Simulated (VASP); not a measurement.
Computed with r2SCAN+rVV10, VASP's PBE PAW potentials (set 64) (plane waves; VASP).

VASP ran on this input.

POSCAR:
```
WSe2 monolayer
1
    3.2800000000     0.0000000000     0.0000000000
   -1.6400000000     2.8405630000     0.0000000000
    0.0000000000     0.0000000000    19.3436800000
W Se
1 2
Direct
  0.6666670000   0.3333330000   0.5000000000
  0.3333330000   0.6666670000   0.5864280000
  0.3333330000   0.6666670000   0.4135720000
```

INCAR:
```
ALGO = Normal
BPARAM = 11.95
CPARAM = 0.0093
EDIFF = 1E-6
EDIFFG = -0.02
ENCUT = 400
IBRION = 2
ISIF = 4
ISMEAR = 0
LASPH = .True.
LCHARG = .False.
LMAXMIX = 6
LMIXTAU = .True.
LREAL = .False.
LUSE_VDW = .True.
LWAVE = .False.
METAGGA = R2SCAN
NELM = 100
NSW = 60
PREC = Accurate
SIGMA = 0.05
SYSTEM = WSe2 monolayer
```

### KPOINTS
```
Automatic
0
Gamma
  7 7 1
```

POTCAR, in this order: W_sv Se (PBE.64 set). Program: vasp_std.

What VASP printed:

**OSZICAR**
```
...
DAV:  30    -0.810514143585E+02   -0.22463E-02   -0.13465E-04   272   0.902E-02    0.578E-02
DAV:  31    -0.810513637354E+02    0.50623E-04   -0.23498E-04   340   0.110E-01    0.868E-02
DAV:  32    -0.810571133083E+02   -0.57496E-02   -0.12443E-03   272   0.228E-01    0.455E-02
DAV:  33    -0.810569039114E+02    0.20940E-03   -0.60694E-05   358   0.626E-02    0.358E-02
DAV:  34    -0.810572984320E+02   -0.39452E-03   -0.21834E-04   272   0.872E-02    0.205E-02
DAV:  35    -0.810596473360E+02   -0.23489E-02   -0.57822E-04   272   0.177E-01    0.136E-02
DAV:  36    -0.810603188487E+02   -0.67151E-03   -0.35602E-04   333   0.134E-01    0.139E-02
DAV:  37    -0.810602652742E+02    0.53575E-04   -0.11179E-05   292   0.257E-02    0.145E-02
DAV:  38    -0.810601028307E+02    0.16244E-03   -0.11491E-03   272   0.262E-01    0.189E-02
DAV:  39    -0.810600555435E+02    0.47287E-04   -0.20636E-05   344   0.391E-02    0.128E-02
DAV:  40    -0.810602717044E+02   -0.21616E-03   -0.11491E-03   272   0.252E-01    0.688E-03
DAV:  41    -0.810597951897E+02    0.47651E-03   -0.17246E-04   333   0.882E-02    0.564E-03
DAV:  42    -0.810598848368E+02   -0.89647E-04   -0.33800E-06   324   0.130E-02    0.483E-03
DAV:  43    -0.810599483810E+02   -0.63544E-04   -0.20042E-06   213   0.104E-02    0.553E-03
DAV:  44    -0.810603085229E+02   -0.36014E-03   -0.10304E-04   305   0.685E-02    0.531E-03
DAV:  45    -0.810603650449E+02   -0.56522E-04   -0.30684E-05   334   0.397E-02    0.526E-03
DAV:  46    -0.810603435368E+02    0.21508E-04   -0.14493E-05   272   0.311E-02    0.456E-03
DAV:  47    -0.810603386084E+02    0.49284E-05   -0.10078E-06   293   0.973E-03    0.372E-03
DAV:  48    -0.810603545280E+02   -0.15920E-04   -0.19953E-06   213   0.141E-02    0.170E-03
DAV:  49    -0.810603476022E+02    0.69259E-05   -0.74704E-07   204   0.727E-03    0.617E-04
DAV:  50    -0.810603657971E+02   -0.18195E-04   -0.45280E-06   264   0.183E-02    0.482E-04
DAV:  51    -0.810603681090E+02   -0.23120E-05   -0.80648E-07   267   0.786E-03    0.419E-04
DAV:  52    -0.810603676802E+02    0.42883E-06   -0.19011E-07   197   0.405E-03
   1 F= -.81060368E+02 E0= -.81060368E+02  d E =-.810604E+02
       N       E                     dE             d eps       ncg     rms          rms(c)
DAV:   1    -0.810727098747E+02   -0.12342E-01   -0.44755E-01   272   0.579E+00    0.535E-01
DAV:   2    -0.810670056137E+02    0.57043E-02   -0.47671E-02   296   0.148E+00    0.295E-01
DAV:   3    -0.810627684347E+02    0.42372E-02   -0.59141E-03   272   0.619E-01    0.136E-01
DAV:   4    -0.810625431859E+02    0.22525E-03   -0.28092E-03   350   0.374E-01    0.677E-02
DAV:   5    -0.810629743860E+02   -0.43120E-03   -0.81565E-04   272   0.259E-01    0.231E-02
DAV:   6    -0.810628387819E+02    0.13560E-03   -0.51242E-04   272   0.218E-01    0.932E-03
DAV:   7    -0.810628691375E+02   -0.30356E-04   -0.13185E-04   272   0.111E-01    0.805E-03
DAV:   8    -0.810630332744E+02   -0.16414E-03   -0.19874E-04   272   0.114E-01    0.604E-03
DAV:   9    -0.810631830053E+02   -0.14973E-03   -0.74187E-05   272   0.804E-02    0.361E-03
DAV:  10    -0.810632668890E+02   -0.83884E-04   -0.64242E-05   341   0.541E-02    0.138E-03
DAV:  11    -0.810632768711E+02   -0.99821E-05   -0.18505E-05   273   0.403E-02    0.113E-03
DAV:  12    -0.810632917642E+02   -0.14893E-04   -0.70075E-06   349   0.202E-02    0.782E-04
DAV:  13    -0.810632999396E+02   -0.81754E-05   -0.47820E-06   300   0.181E-02    0.652E-04
DAV:  14    -0.810632987977E+02    0.11420E-05   -0.24943E-06   240   0.150E-02    0.350E-04
DAV:  15    -0.810633022824E+02   -0.34848E-05   -0.12081E-06   205   0.110E-02    0.261E-04
DAV:  16    -0.810633015914E+02    0.69101E-06   -0.51853E-07   204   0.758E-03
   2 F= -.81063302E+02 E0= -.81063302E+02  d E =-.293391E-02
       N       E                     dE             d eps       ncg     rms          rms(c)
DAV:   1    -0.810738309529E+02   -0.10529E-01   -0.45833E-01   272   0.586E+00    0.541E-01
DAV:   2    -0.810679493581E+02    0.58816E-02   -0.48330E-02   296   0.149E+00    0.298E-01
DAV:   3    -0.810635360953E+02    0.44133E-02   -0.60616E-03   272   0.624E-01    0.137E-01
DAV:   4    -0.810634299063E+02    0.10619E-03   -0.28770E-03   350   0.381E-01    0.675E-02
DAV:   5    -0.810638750623E+02   -0.44516E-03   -0.82710E-04   272   0.260E-01    0.228E-02
DAV:   6    -0.810637432267E+02    0.13184E-03   -0.50897E-04   272   0.219E-01    0.951E-03
DAV:   7    -0.810637617471E+02   -0.18520E-04   -0.13565E-04   272   0.112E-01    0.810E-03
DAV:   8    -0.810639314167E+02   -0.16967E-03   -0.19703E-04   272   0.111E-01    0.614E-03
DAV:   9    -0.810640842473E+02   -0.15283E-03   -0.71731E-05   272   0.782E-02    0.363E-03
DAV:  10    -0.810641667646E+02   -0.82517E-04   -0.64446E-05   333   0.548E-02    0.144E-03
DAV:  11    -0.810641796660E+02   -0.12901E-04   -0.17777E-05   273   0.394E-02    0.112E-03
DAV:  12    -0.810641946535E+02   -0.14988E-04   -0.78201E-06   342   0.212E-02    0.777E-04
DAV:  13    -0.810641964777E+02   -0.18241E-05   -0.42977E-06   291   0.170E-02    0.657E-04
DAV:  14    -0.810641969341E+02   -0.45644E-06   -0.27824E-06   248   0.159E-02
   3 F= -.81064197E+02 E0= -.81064197E+02  d E =-.382925E-02
       N       E                     dE             d eps       ncg     rms          rms(c)
DAV:   1    -0.810661525525E+02   -0.19561E-02   -0.20434E-01   272   0.309E+00    0.324E-01
DAV:   2    -0.810672578287E+02   -0.11053E-02   -0.13957E-02   272   0.813E-01    0.168E-01
DAV:   3    -0.810657306345E+02    0.15272E-02   -0.26983E-03   272   0.440E-01    0.803E-02
DAV:   4    -0.810654797825E+02    0.25085E-03   -0.67041E-04   288   0.185E-01    0.182E-02
DAV:   5    -0.810656293820E+02   -0.14960E-03   -0.12743E-04   274   0.112E-01    0.104E-02
DAV:   6    -0.810656323975E+02   -0.30155E-05   -0.36765E-05   272   0.622E-02    0.392E-03
DAV:   7    -0.810657355830E+02   -0.10319E-03   -0.31775E-05   272   0.499E-02    0.250E-03
DAV:   8    -0.810657632780E+02   -0.27695E-04   -0.25257E-05   272   0.514E-02    0.213E-03
DAV:   9    -0.810658120785E+02   -0.48800E-04   -0.12520E-05   281   0.288E-02    0.167E-03
DAV:  10    -0.810658192344E+02   -0.71559E-05   -0.60267E-06   267   0.222E-02    0.644E-04
DAV:  11    -0.810658228784E+02   -0.36441E-05   -0.55536E-06   272   0.208E-02    0.669E-04
DAV:  12    -0.810658254253E+02   -0.25468E-05   -0.12684E-06   232   0.104E-02    0.314E-04
DAV:  13    -0.810658269462E+02   -0.15209E-05   -0.10229E-06   266   0.855E-03    0.175E-04
DAV:  14    -0.810658268456E+02    0.10060E-06   -0.26486E-07   196   0.521E-03
   4 F= -.81065827E+02 E0= -.81065827E+02  d E =-.162991E-02
       N       E                     dE             d eps       ncg     rms          rms(c)
DAV:   1    -0.810662651024E+02   -0.43816E-03   -0.11062E-01   272   0.227E+00    0.238E-01
DAV:   2    -0.810667717508E+02   -0.50665E-03   -0.79311E-03   272   0.624E-01    0.122E-01
DAV:   3    -0.810660154303E+02    0.75632E-03   -0.19496E-03   272   0.372E-01    0.588E-02
DAV:   4    -0.810658634674E+02    0.15196E-03   -0.40497E-04   272   0.145E-01    0.142E-02
DAV:   5    -0.810659971316E+02   -0.13366E-03   -0.87878E-05   274   0.899E-02    0.770E-03
DAV:   6    -0.810659861822E+02    0.10949E-04   -0.28308E-05   273   0.532E-02    0.288E-03
DAV:   7    -0.810660551441E+02   -0.68962E-04   -0.21610E-05   272   0.410E-02    0.183E-03
DAV:   8    -0.810660728495E+02   -0.17705E-04   -0.15600E-05   272   0.404E-02    0.148E-03
DAV:   9    -0.810660971321E+02   -0.24283E-04   -0.84082E-06   281   0.230E-02    0.130E-03
DAV:  10    -0.810661022653E+02   -0.51332E-05   -0.36555E-06   238   0.181E-02    0.464E-04
DAV:  11    -0.810661035087E+02   -0.12434E-05   -0.36480E-06   250   0.170E-02    0.522E-04
DAV:  12    -0.810661048947E+02   -0.13859E-05   -0.87168E-07   215   0.873E-03    0.233E-04
DAV:  13    -0.810661060855E+02   -0.11908E-05   -0.56441E-07   265   0.651E-03    0.123E-04
DAV:  14    -0.810661060223E+02    0.63168E-07   -0.20854E-07   196   0.458E-03
   5 F= -.81066106E+02 E0= -.81066106E+02  d E =-.190909E-02
```

**OUTCAR**
```
------------------------ aborting loop because EDIFF is reached ----------------------------------------
  FORCE on cell =-STRESS in cart. coord.  units (eV):
  Direction    XX          YY          ZZ          XY          YZ          ZX
  --------------------------------------------------------------------------------------
  Total       -0.0760281     -0.0760281     -0.0492004      0.0000000      0.0000000     -0.0000000
  in kB       -0.6758766     -0.6758765     -0.4373829      0.0000000      0.0000000     -0.0000000
  external PRESSURE =      -0.5963787 kB  Pullay stress =       0.0000000 kB
  volume of cell :      180.23
      direct lattice vectors                 reciprocal lattice vectors
     3.306319661 -0.000000000  0.000000000     0.302451094  0.174620242 -0.000000000
    -1.653159831  2.863356463 -0.000000000     0.000000000  0.349240485 -0.000000000
     0.000000000  0.000000000 19.036938706    -0.000000000 -0.000000000  0.052529454
 POSITION                                       TOTAL-FORCE (eV/Angst)
 -----------------------------------------------------------------------------------
      1.65316      0.95445      9.51847        -0.000000      0.000000      0.000000
     -0.00000      1.90891     11.18493        -0.000000     -0.000000     -0.004229
     -0.00000      1.90891      7.85201         0.000000     -0.000000      0.004229
 -----------------------------------------------------------------------------------
    total drift:                               -0.000802      0.000468     -0.000000
  FREE ENERGIE OF THE ION-ELECTRON SYSTEM (eV)
  ---------------------------------------------------
  free  energy   TOTEN  =       -81.0661060223 eV

  energy  without entropy=      -81.0661060223  energy(sigma->0) =      -81.06610602

 reached required accuracy - stopping structural energy minimisation
```
(Selected blocks of OUTCAR.)

### CONTCAR
```
WSe2 monolayer
   1.00000000000000
     3.3063196612193000   -0.0000000000000000    0.0000000000000000
    -1.6531598306096500    2.8633564634364292   -0.0000000000000000
     0.0000000000000000    0.0000000000000000   19.0369387064063744
  W               Se
     1     2
Direct
     0.6666669999999968    0.3333330000000032    0.5000000000000000
     0.3333330000000032    0.6666669999999968    0.5875380388914466
     0.3333330000000032    0.6666669999999968    0.4124619611085533
```

OUTCAR:
```
 val. band max:       -1.8486174350   @ k =   0.2857   0.2857   0.0000

 cond. band min:       0.3664636741   @ k =   0.1429   0.1429   0.0000


 Fermi energy:        -1.5950579777

 k-point     1 :       0.0000    0.0000    0.0000
  band No.  band energies     occupation
      1     -77.5860      2.00000
      2     -41.1688      2.00000
      3     -41.0577      2.00000
      4     -41.0577      2.00000
      5     -17.0085      2.00000
      6     -15.6517      2.00000
      7      -8.0410      2.00000
      8      -4.1209      2.00000
      9      -4.1208      2.00000
     10      -3.8713      2.00000
     11      -2.9456      2.00000
     12      -2.9456      2.00000
     13      -1.8940      2.00000
     14       1.5137      0.00000
     15       1.5137      0.00000
     16       1.6876      0.00000
     17       1.6876      0.00000

 k-point     2 :       0.1429    0.0000    0.0000
  band No.  band energies     occupation
      1     -77.5840      2.00000
      2     -41.1600      2.00000
      3     -41.1029      2.00000
      4     -41.0683      2.00000
      5     -16.6986      2.00000
      6     -15.5002      2.00000
      7      -7.6532      2.00000
      8      -4.9576      2.00000
      9      -4.5160      2.00000
     10      -3.8313      2.00000
     11      -3.4176      2.00000
     12      -2.9434      2.00000
     13      -2.0511      2.00000
     14       0.8476      0.00000
     15       1.1650      0.00000
     16       1.3322      0.00000
     17       1.9956      0.00000

 k-point     3 :       0.2857    0.0000    0.0000
  band No.  band energies     occupation
      1     -77.5793      2.00000
      2     -41.2033      2.00000
      3     -41.1402      2.00000
      4     -41.0920      2.00000
      5     -15.9016      2.00000
      6     -15.1172      2.00000
      7      -7.0041      2.00000
      8      -6.2850      2.00000
      9      -5.7153      2.00000
     10      -4.2123      2.00000
     11      -3.4864      2.00000
...
```

The cell holds a wide vacuum, so values per volume refer to the whole cell. Unless said otherwise, spin-orbit coupling is left out, though it shifts the bands of the heavy elements here.

The cell is a sheet with vacuum, built from a generated structure. ISIF = 4 holds the volume of the whole cell fixed, so the cell gets shorter along the vacuum as the sheet widens; that change of height is no property of the sheet.

The 7 × 7 mesh misses K (1/3, 1/3, 0), where the monolayer's valence band has its top. The printed band edges are only the highest and lowest levels on this mesh, and don't show whether the gap is direct or indirect.
